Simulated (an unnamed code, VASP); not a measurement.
# TiClO (TiClO monolayer) in two plane-wave programs, part 2 of 3

Wanted: the spread between two codes on one cell, functional and k mesh. The cell is taken from a series of runs on this material, whose earlier steps may have relaxed, scaled, displaced or heated it; both programs get it as it stands.

VASP 6.6.1 and the unnamed code.

So far: Set-up; the unnamed code: single point, PBEsol, DFT+U, pair 1.

**3. VASP: single point, PBEsol, DFT+U, pair 1**

Level of this step: PBEsol, DFT+U (Ti d 2.1 eV), spin-polarised from a ferromagnetic start; plane waves and PAW (Ti_sv, Cl, O) (VASP).

The same cell, functional, mesh and smearing now go to VASP, with its own data sets.

Lines of VASP's logs that name or quote its potential files are left out.

Contents of INCAR:

```
SYSTEM = TiClO
PREC = Accurate
ENCUT = 520
EDIFF = 1E-06
NELM = 200
ISMEAR = -1
SIGMA = 0.04
LREAL = .FALSE.
ALGO = Normal
GGA = PS
NBANDS = 70
ISPIN = 2
MAGMOM = 0.66 0.66 0.66 0.66 0.01 0.01 0.01 0.01 -0.01 -0.01 -0.01 -0.01
LDAU = .TRUE.
LDAUTYPE = 2
LDAUL = 2 -1 -1
LDAUU = 2.1 0 0
LDAUJ = 0 0 0
LDAUPRINT = 1
LASPH = .TRUE.
LMAXMIX = 4
LORBIT = 11
LWAVE = .FALSE.
LCHARG = .FALSE.
ISIF = 2
GGA_COMPAT = .FALSE.
KPAR = 2
```

Contents of POSCAR:

```
TiClO
1.0
    6.3544000000      0.0000000000      0.0000000000
    0.0000000000      3.7900000000      0.0000000000
    0.0000000000      0.0000000000     20.1392000000
Ti Cl O
4 4 4
Direct
    0.0000000000      0.5000000000      0.5486440000
    0.5000000000      0.5000000000      0.5486440000
    0.2500000000      0.0000000000      0.4513560000
    0.7500000000      0.0000000000      0.4513560000
    0.2500000000      0.5000000000      0.6275920000
    0.7500000000      0.5000000000      0.6275920000
    0.0000000000      0.0000000000      0.3724080000
    0.5000000000      0.0000000000      0.3724080000
    0.2500000000      0.5000000000      0.4740830000
    0.7500000000      0.5000000000      0.4740830000
    0.0000000000      0.0000000000      0.5259170000
    0.5000000000      0.0000000000      0.5259170000
```

Contents of KPOINTS:

```
Automatic mesh
0
Gamma
4 7 1
0 0 0
```

Potentials, in the order of the species: Ti_sv, Cl and O (PBE family, release 64).

Run with:

```bash
$ mpirun -np 2 vasp_std
```

Numbers of over 12 decimals in the logs are rounded to 6 here.

The program printed:

```text
[banner, memory and clock lines left out]
running    2 mpi-ranks, on    1 nodes
 distrk:  each k-point on    1 cores,    2 groups
 distr:  one band on    1 cores,    1 groups

 POSCAR found type information on POSCAR TiClO
 POSCAR found :  3 types and      12 ions
|                                                                             |
|               ----> ADVICE to this user running VASP <----                  |
|                                                                             |
|     You enforced a specific xc type in the INCAR file but a different       |
|     [... a line on the potential file left out ...]
|     I HOPE YOU KNOW WHAT YOU ARE DOING!                                     |
|                                                                             |

 LDA part: xc-table for (Slater+PW92), standard interpolation
 POSCAR, INCAR and KPOINTS ok, starting setup
 FFT: planning ... GRIDC
 FFT: planning ... GRID_SOFT
 FFT: planning ... GRID
 WAVECAR not read
 entering main loop
       N       E                     dE             d eps       ncg     rms          rms(c)
DAV:   1     0.123618258023E+04    0.12362E+04   -0.47096E+04  3784   0.129E+03
DAV:   2     0.882834514973E+02   -0.11479E+04   -0.11070E+04  4170   0.384E+02
DAV:   3    -0.837980336376E+02   -0.17208E+03   -0.17023E+03  4436   0.153E+02
DAV:   4    -0.997805988432E+02   -0.15983E+02   -0.15927E+02  5504   0.432E+01
DAV:   5    -0.101215213635E+03   -0.14346E+01   -0.14342E+01  5042   0.945E+00    0.353E+01
DAV:   6    -0.832091506273E+02    0.18006E+02   -0.78766E+01  4988   0.567E+01    0.130E+01
DAV:   7    -0.835458206753E+02   -0.33667E+00   -0.11729E+01  4400   0.172E+01    0.102E+01
DAV:   8    -0.833762988702E+02    0.16952E+00   -0.27960E+00  4120   0.727E+00    0.264E+00
DAV:   9    -0.833456598741E+02    0.30639E-01   -0.40180E-01  4620   0.315E+00    0.207E+00
DAV:  10    -0.833536331692E+02   -0.79733E-02   -0.14902E-01  4258   0.153E+00    0.186E+00
DAV:  11    -0.833431563976E+02    0.10477E-01   -0.90570E-02  4512   0.125E+00    0.161E+00
DAV:  12    -0.834874153042E+02   -0.14426E+00   -0.64999E-02  4074   0.184E+00    0.836E-01
DAV:  13    -0.835382243535E+02   -0.50809E-01   -0.25961E-02  4448   0.824E-01    0.414E-01
DAV:  14    -0.835795740700E+02   -0.41350E-01   -0.88639E-03  4200   0.447E-01    0.327E-01
[...]
DAV:  24    -0.837598901721E+02   -0.58770E-04   -0.30372E-06  3448   0.577E-03    0.198E-03
DAV:  25    -0.837599279490E+02   -0.37777E-04   -0.19445E-06  3348   0.283E-03    0.125E-03
DAV:  26    -0.837599451298E+02   -0.17181E-04   -0.67184E-07  3010   0.175E-03    0.548E-04
DAV:  27    -0.837599509152E+02   -0.57854E-05   -0.22983E-07  2732   0.111E-03    0.257E-04
DAV:  28    -0.837599536293E+02   -0.27141E-05   -0.13890E-07  2556   0.802E-04    0.132E-04
DAV:  29    -0.837599553137E+02   -0.16843E-05   -0.10379E-07  2520   0.568E-04    0.832E-05
DAV:  30    -0.837599565521E+02   -0.12384E-05   -0.82296E-08  2518   0.464E-04    0.666E-05
DAV:  31    -0.837599568252E+02   -0.27318E-06   -0.34193E-08  2494   0.359E-04
   1 F= -.83759957E+02 E0= -.83758383E+02  d E =-.314680E-02  mag=     4.0000
```

Parts of OUTCAR (step 3):

```text
ion  position               nearest neighbor table
   1  0.000  0.500  0.549-  11 1.95  11 1.95   9 2.19  10 2.19   5 2.25   6 2.25
   2  0.500  0.500  0.549-  12 1.95  12 1.95   9 2.19  10 2.19   5 2.25   6 2.25
   3  0.250  0.000  0.451-   9 1.95   9 1.95  12 2.19  11 2.19   7 2.25   8 2.25
   4  0.750  0.000  0.451-  10 1.95  10 1.95  12 2.19  11 2.19   7 2.25   8 2.25
   5  0.250  0.500  0.628-   1 2.25   2 2.25
   6  0.750  0.500  0.628-   1 2.25   2 2.25
   7  0.000  0.000  0.372-   3 2.25   4 2.25
   8  0.500  0.000  0.372-   3 2.25   4 2.25
   9  0.250  0.500  0.474-   3 1.95   3 1.95   1 2.19   2 2.19
  10  0.750  0.500  0.474-   4 1.95   4 1.95   1 2.19   2 2.19
  11  0.000  0.000  0.526-   1 1.95   1 1.95   4 2.19   3 2.19
  12  0.500  0.000  0.526-   2 1.95   2 1.95   4 2.19   3 2.19

  LATTYP: Found a simple orthorhombic cell.
 ALAT       =     3.7900000000
 B/A-ratio  =     1.6766226913
 C/A-ratio  =     5.3137730871

 Subroutine GETGRP returns: Found  8 space group operations
 (whereof  4 operations were pure point group operations)

The static configuration has the point symmetry C_2v.
 The point group associated with its full space group is D_2h.

 Found     12 irreducible k-points:

   k-points           NKPTS =     12   k-points in BZ     NKDIM =     12   number of bands    NBANDS=     70

   dimension x,y,z NGX =    48 NGY =   28 NGZ =  150
   dimension x,y,z NGXF=    96 NGYF=   56 NGZF=  300

   ENCUT  =  520.0 eV  38.22 Ry    6.18 a.u.  11.81  7.05 37.45*2*pi/ulx,y,z

   NELECT =     100.0000    total number of electrons

 k-points in reciprocal lattice and weights: Automatic mesh
   0.00000000  0.00000000  0.00000000       0.036
   0.25000000  0.00000000  0.00000000       0.071
   0.50000000  0.00000000  0.00000000       0.036
   0.00000000  0.14285714  0.00000000       0.071
   0.25000000  0.14285714  0.00000000       0.143
   0.50000000  0.14285714  0.00000000       0.071
   0.00000000  0.28571429  0.00000000       0.071
   0.25000000  0.28571429  0.00000000       0.143
   0.50000000  0.28571429  0.00000000       0.071
   0.00000000  0.42857143  0.00000000       0.071
   0.25000000  0.42857143  0.00000000       0.143
   0.50000000  0.42857143  0.00000000       0.071

atom =   1  type =  1  l = 2

 onsite density matrix

spin component  1

  0.0754 -0.0000 -0.0000 -0.0000 -0.0000
 -0.0000  0.0955  0.0000 -0.0000  0.0000
 -0.0000  0.0000  0.6791 -0.0000 -0.2704
 -0.0000 -0.0000 -0.0000  0.1755  0.0000
 -0.0000  0.0000 -0.2704  0.0000  0.3756

spin component  2

  0.0640  0.0000  0.0000  0.0000  0.0000
  0.0000  0.0781  0.0000  0.0000 -0.0000
  0.0000  0.0000  0.0713 -0.0000  0.0630
  0.0000  0.0000 -0.0000  0.1593  0.0000
  0.0000 -0.0000  0.0630  0.0000  0.1589

 occupancies and eigenvectors

  o =  0.0384  v =  0.0000  0.0000  0.0000  0.0000  0.0000  0.0000 -0.0000  0.8863  0.0000 -0.4631      0.0000  0.0000  0.0000  0.0000  0.0000  0.0000  0.0000  0.0000  0.0000  0.0000
  o =  0.0640  v =  0.0000  0.0000  0.0000  0.0000  0.0000  1.0000  0.0000  0.0000  0.0000  0.0000      0.0000  0.0000  0.0000  0.0000  0.0000  0.0000  0.0000  0.0000  0.0000  0.0000
  o =  0.0754  v =  1.0000  0.0000  0.0000  0.0000  0.0000  0.0000  0.0000  0.0000  0.0000  0.0000      0.0000  0.0000  0.0000  0.0000  0.0000  0.0000  0.0000  0.0000  0.0000  0.0000
  o =  0.0781  v =  0.0000  0.0000  0.0000  0.0000  0.0000  0.0000 -1.0000  0.0000  0.0000 -0.0000      0.0000  0.0000  0.0000  0.0000  0.0000  0.0000  0.0000  0.0000  0.0000  0.0000
  o =  0.0955  v =  0.0000 -1.0000  0.0000 -0.0000  0.0000  0.0000  0.0000  0.0000  0.0000  0.0000      0.0000  0.0000  0.0000  0.0000  0.0000  0.0000  0.0000  0.0000  0.0000  0.0000
  o =  0.1593  v =  0.0000  0.0000  0.0000  0.0000  0.0000  0.0000  0.0000 -0.0000  1.0000 -0.0000      0.0000  0.0000  0.0000  0.0000  0.0000  0.0000  0.0000  0.0000  0.0000  0.0000
  o =  0.1755  v =  0.0000 -0.0000 -0.0000  1.0000  0.0000  0.0000  0.0000  0.0000  0.0000  0.0000      0.0000  0.0000  0.0000  0.0000  0.0000  0.0000  0.0000  0.0000  0.0000  0.0000
  o =  0.1918  v =  0.0000  0.0000  0.0000  0.0000  0.0000  0.0000 -0.0000  0.4631 -0.0000  0.8863      0.0000  0.0000  0.0000  0.0000  0.0000  0.0000  0.0000  0.0000  0.0000  0.0000
  o =  0.2173  v =  0.0000 -0.0000 -0.5053 -0.0000 -0.8629  0.0000  0.0000  0.0000  0.0000  0.0000      0.0000  0.0000  0.0000  0.0000  0.0000  0.0000  0.0000  0.0000  0.0000  0.0000
  o =  0.8374  v =  0.0000 -0.0000  0.8629  0.0000 -0.5053  0.0000  0.0000  0.0000  0.0000  0.0000      0.0000  0.0000  0.0000  0.0000  0.0000  0.0000  0.0000  0.0000  0.0000  0.0000

atom =   2  type =  1  l = 2

 onsite density matrix

spin component  1

spin component  2

  0.0640  0.0000  0.0000 -0.0000  0.0000
  0.0000  0.0781  0.0000  0.0000  0.0000
[...]
o =  0.1918  v =  0.0000  0.0000  0.0000  0.0000  0.0000  0.0000 -0.0000 -0.4631  0.0000 -0.8863      0.0000  0.0000  0.0000  0.0000  0.0000  0.0000  0.0000  0.0000  0.0000  0.0000
  o =  0.2173  v =  0.0000 -0.0000  0.5053 -0.0000  0.8629  0.0000  0.0000  0.0000  0.0000  0.0000      0.0000  0.0000  0.0000  0.0000  0.0000  0.0000  0.0000  0.0000  0.0000  0.0000
  o =  0.8374  v =  0.0000 -0.0000 -0.8629 -0.0000  0.5053  0.0000  0.0000  0.0000  0.0000  0.0000      0.0000  0.0000  0.0000  0.0000  0.0000  0.0000  0.0000  0.0000  0.0000  0.0000

 average (electrostatic) potential at core
       1 -82.1131       2 -82.1131       3 -82.1131       4 -82.1131       5 -97.4932
       6 -97.4932       7 -97.4932       8 -97.4932       9 -76.8806      10 -76.8806
      11 -76.8806      12 -76.8806

 E-fermi :   0.0450

 spin component 1
 k-point     1 :       0.0000    0.0000    0.0000
  band No.  band energies     occupation
    ...
     48      -3.6740      1.00000
     49      -1.6946      1.00000
     50      -1.4328      1.00000
     51      -0.1404      0.99038
     52      -0.1404      0.99038
     53       0.1989      0.02088
     54       0.3655      0.00033
     55       0.3655      0.00033
     56       1.0433      0.00000
     57       1.0433      0.00000
    ...

 k-point     2 :       0.2500    0.0000    0.0000
  band No.  band energies     occupation
    ...
     48      -4.1440      1.00000
     49      -1.3683      1.00000
     50      -1.1404      1.00000
     51      -0.3668      0.99997
     52      -0.2579      0.99949
     53       0.1689      0.04324
     54       0.2534      0.00543
     55       0.4692      0.00002
     56       0.9427      0.00000
     57       1.0775      0.00000
    ...

 k-point     3 :       0.5000    0.0000    0.0000
  band No.  band energies     occupation
    ...
     48      -4.3882      1.00000
     49      -0.8207      1.00000
     50      -0.8207      1.00000
     51      -0.6592      1.00000
     52      -0.6592      1.00000
     53       0.1589      0.05477
     54       0.1589      0.05477
     55       0.6872      0.00000
     56       0.6872      0.00000
     57       1.3424      0.00000
    ...

 k-point     4 :       0.0000    0.1429    0.0000
  band No.  band energies     occupation
    ...
     48      -3.8636      1.00000
     49      -1.6347      1.00000
     50      -1.4592      1.00000
     51      -0.1314      0.98798
     52      -0.1314      0.98798
     53       0.3619      0.00036
     54       0.3619      0.00036
     55       0.5098      0.00001
     56       0.8736      0.00000
     57       0.8736      0.00000
    ...

 k-point     5 :       0.2500    0.1429    0.0000
  band No.  band energies     occupation
    ...
     48      -4.1594      1.00000
     49      -1.3147      1.00000
     50      -1.1607      1.00000
     51      -0.3354      0.99993
     52      -0.2659      0.99958
     53       0.3766      0.00025
     54       0.4218      0.00008
     55       0.4470      0.00004
     56       0.8151      0.00000
     57       0.9618      0.00000
    ...

 k-point     6 :       0.5000    0.1429    0.0000
  band No.  band energies     occupation
    ...
     48      -4.2485      1.00000
     49      -0.7777      1.00000
     50      -0.7777      1.00000
     51      -0.6680      1.00000
     52      -0.6680      1.00000
     53       0.3706      0.00029
     54       0.3706      0.00029
     55       0.6593      0.00000
     56       0.6593      0.00000
     57       1.0474      0.00000
    ...

  Total       23.6357280      5.5637097     15.2988802      0.0000000      0.0000000      0.0000000
  in kB       78.0770851     18.3788812     50.5375580      0.0000000      0.0000000      0.0000000
  external PRESSURE =      48.9978415 kB  Pullay stress =       0.0000000 kB

  energy-cutoff  :      520.00
  volume of cell :      485.02
      direct lattice vectors                 reciprocal lattice vectors
     6.354400000  0.000000000  0.000000000     0.157371270  0.000000000  0.000000000
     0.000000000  3.790000000  0.000000000     0.000000000  0.263852243  0.000000000
     0.000000000  0.000000000 20.139200000     0.000000000  0.000000000  0.049654405

 POSITION                                       TOTAL-FORCE (eV/Angst)
 -----------------------------------------------------------------------------------
      0.00000      1.89500     11.04925        -0.000000      0.000000     -2.083448
      3.17720      1.89500     11.04925         0.000000     -0.000000     -2.083448
      1.58860      0.00000      9.08995        -0.000000      0.000000      2.083448
      4.76580      0.00000      9.08995         0.000000      0.000000      2.083448
      1.58860      1.89500     12.63920         0.000000      0.000000      2.357660
      4.76580      1.89500     12.63920         0.000000      0.000000      2.357660
      0.00000      0.00000      7.50000         0.000000      0.000000     -2.357660
      3.17720      0.00000      7.50000         0.000000      0.000000     -2.357660
      1.58860      1.89500      9.54765        -0.000000     -0.000000      0.286982
      4.76580      1.89500      9.54765        -0.000000     -0.000000      0.286982
      0.00000      0.00000     10.59155         0.000000      0.000000     -0.286982
      3.17720      0.00000     10.59155         0.000000      0.000000     -0.286982
 -----------------------------------------------------------------------------------
    total drift:                                0.000000      0.000000      0.000000

  FREE ENERGIE OF THE ION-ELECTRON SYSTEM (eV)
  ---------------------------------------------------
  free  energy   TOTEN  =       -83.7599568252 eV

  energy  without entropy=      -83.7568100302  energy(sigma->0) =      -83.75838343

 total charge
# of ion       s       p       d       tot
------------------------------------------
    1        2.194   6.223   1.906  10.323
    2        2.194   6.223   1.906  10.323
    3        2.194   6.223   1.906  10.323
    4        2.194   6.223   1.906  10.323
    5        1.594   3.589   0.000   5.184
    6        1.594   3.589   0.000   5.184
    7        1.594   3.589   0.000   5.184
    8        1.594   3.589   0.000   5.184
    9        1.558   3.517   0.000   5.075
   10        1.558   3.517   0.000   5.075
   11        1.558   3.517   0.000   5.075
   12        1.558   3.517   0.000   5.075
--------------------------------------------------
tot         21.388  53.318   7.622  82.328

 magnetization (x)
# of ion       s       p       d       tot
------------------------------------------
    1        0.008   0.007   0.865   0.880
    2        0.008   0.007   0.865   0.880
    3        0.008   0.007   0.865   0.880
    4        0.008   0.007   0.865   0.880
    5       -0.001   0.001   0.000   0.001
    6       -0.001   0.001   0.000   0.001
    7       -0.001   0.001   0.000   0.001
    8       -0.001   0.001   0.000   0.001
    9       -0.001  -0.009   0.000  -0.010
   10       -0.001  -0.009   0.000  -0.010
   11       -0.001  -0.009   0.000  -0.010
   12       -0.001  -0.009   0.000  -0.010
--------------------------------------------------
tot          0.025  -0.005   3.460   3.480

[... 6 further parts left out ...]
```

**4. Comparison**

Known differences besides the potentials themselves: VASP starts from the moments at which the unnamed code ended; U acts on the PAW sphere in VASP and on atomic orbitals in the unnamed code, so only states and trends compare; the cutoff is 420 eV in the unnamed code and 520 eV in VASP; the unnamed code makes its cores anew for this functional, VASP keeps those of its PBE data sets; site moments are counted in spheres of each program's own size. Total energies have different zeros and are not compared.

Compared:

```tsv
quantity	unnamed code	VASP	difference
total moment (μB)	4.00	4.00	0.00
moment on Ti1 (μB)	0.66	0.88	-0.22
moment on Ti2 (μB)	0.66	0.88	-0.22
moment on Ti3 (μB)	0.66	0.88	-0.22
moment on Ti4 (μB)	0.66	0.88	-0.22
```

Where the cell holds vacuum, a pressure given here is an average over it and none of the material.

**5. The unnamed code: single point, PBEsol, DFT+U, pair 2**

A single point takes one fixed geometry, so differences don't come from the geometry; what else differs is listed under the comparison.

The cell is taken from a series of runs on this material, whose earlier steps may have relaxed, scaled, displaced or heated it; both programs get it as it stands.

Contents of input.yaml:

```yaml
crystal:
  lattice:
    - [6.3544, 0.0, 0.0]
    - [0.0, 3.79, 0.0]
    - [0.0, 0.0, 20.1392]
  atoms:
    - { symbol: Ti, position: [0.0, 0.5, 0.548644], spin: 1.0 }
    - { symbol: Ti, position: [0.5, 0.5, 0.548644], spin: -1.0 }
    - { symbol: Ti, position: [0.25, 0.0, 0.451356], spin: 1.0 }
    - { symbol: Ti, position: [0.75, 0.0, 0.451356], spin: -1.0 }
    - { symbol: Cl, position: [0.25, 0.5, 0.627592] }
    - { symbol: Cl, position: [0.75, 0.5, 0.627592] }
    - { symbol: O, position: [0.25, 0.5, 0.474083] }
    - { symbol: O, position: [0.75, 0.5, 0.474083] }
    - { symbol: O, position: [0.0, 0.0, 0.525917] }
    - { symbol: O, position: [0.5, 0.0, 0.525917] }
    - { symbol: Cl, position: [0.0, 0.0, 0.372408] }
    - { symbol: Cl, position: [0.5, 0.0, 0.372408] }
magnetization:
  spin_polarized: true
kpoints:
  mp_grid: { grid: [4, 7, 1] }
hamiltonian:
  xc: pbesol
  hubbard:
    sites:
      - { species: Ti, l: d, u_eff: 2.1 }
      - { site: 0, l: d, u_eff: 2.1, starting_ns: [{ spin: up, occupation_matrix: ti1_major }, { spin: down, occupation_matrix: ti1_minor }] }
      - { site: 1, l: d, u_eff: 2.1, starting_ns: [{ spin: up, occupation_matrix: ti1_minor }, { spin: down, occupation_matrix: ti1_major }] }
      - { site: 2, l: d, u_eff: 2.1, starting_ns: [{ spin: up, occupation_matrix: ti2_major }, { spin: down, occupation_matrix: ti2_minor }] }
      - { site: 3, l: d, u_eff: 2.1, starting_ns: [{ spin: up, occupation_matrix: ti2_minor }, { spin: down, occupation_matrix: ti2_major }] }
    projectors: ortho-atomic
    occupation_matrices:
      ti1_major:
        matrix:
          - [0.796, 0.0, 0.0, -0.309, 0.0]
          - [0.0, 0.234, 0.0, 0.0, 0.0]
          - [0.0, 0.0, 0.144, 0.0, 0.0]
          - [-0.309, 0.0, 0.0, 0.443, 0.0]
          - [0.0, 0.0, 0.0, 0.0, 0.128]
      ti1_minor:
        matrix:
          - [0.113, 0.0, 0.0, 0.065, 0.0]
          - [0.0, 0.216, 0.0, 0.0, 0.0]
          - [0.0, 0.0, 0.123, 0.0, 0.0]
          - [0.065, 0.0, 0.0, 0.201, 0.0]
          - [0.0, 0.0, 0.0, 0.0, 0.114]
      ti2_major:
        matrix:
          - [0.796, 0.0, 0.0, -0.309, 0.0]
          - [0.0, 0.234, 0.0, 0.0, 0.0]
          - [0.0, 0.0, 0.144, 0.0, 0.0]
          - [-0.309, 0.0, 0.0, 0.443, 0.0]
          - [0.0, 0.0, 0.0, 0.0, 0.128]
      ti2_minor:
        matrix:
          - [0.113, 0.0, 0.0, 0.065, 0.0]
          - [0.0, 0.216, 0.0, 0.0, 0.0]
          - [0.0, 0.0, 0.123, 0.0, 0.0]
          - [0.065, 0.0, 0.0, 0.201, 0.0]
          - [0.0, 0.0, 0.0, 0.0, 0.114]
scf:
  occupations: { method: fermi_dirac, width: 0.04 }
output:
  eigenvalues: true
```

Run with:

```bash
$ dft run input.yaml --threads 4 --pin off --max-ram 8192MiB --backend cpu --events-out ev --progress --plain --runs-dir out
```

The program printed:

```text
[...]
Crystal: 12 atoms, lattice volume = 485.016 Å³
Basis set: ecut = 420 eV, 9543 PW (Γ)
Bands: 64, of which v1, the nominal top of the filled ones, is band 50 counted from 1 (49 counted from 0)
Symmetry: 4 space group operations
[...]
k-points: 12 of 28
[...]
Starting moments: Σ|m| = 4 μB on 4 of 12 sites
[...]
k-point 1 ↑: bands = [... 46 lower, -3.1430, -2.7396, -0.3287, -0.1683, 1.4754, 1.5566, 1.8071, 2.0271, ... 10 higher]
  k-point 2 ↑: bands = [... 46 lower, -3.0369, -3.0170, -0.3081, -0.2263, 1.6539, 1.6557, 2.0552, 2.1147, ... 10 higher]
  k-point 11 ↓: bands = [... 46 lower, -3.4126, -3.4097, 0.0407, 0.0566, 2.0208, 2.0450, 2.2926, 2.3274, ... 10 higher]
Occupation matrices written to <dir>
[key lines of the parts left out:]
SCF converged after 15 iterations
Magnetization: 0.0000 μB (50.0000 up, 50.0000 down)
Free energy (F): -16393.173186 eV
Fermi energy:    0.697839 eV
```

Elapsed: 20 s, on 4 threads of Arm Neoverse V1, shared host; peak memory 1.6 GiB.

(Part 2 of 3 ends here.)

[Lines on the potential files, build, host, timing and source positions are cut from VASP's logs without a mark.]

[Logs are printed without paths, hosts, clocks, repeated set-up lines and the standing remarks that a program may print on its own settings, such as how far it seeks lower states.]

[Hosts, paths, dates, database ids (printed as entryN), source tags and the programs' standing remarks are cut or masked in the printed files.]

[VASP runs that did not converge can be left out without a line of their own.]
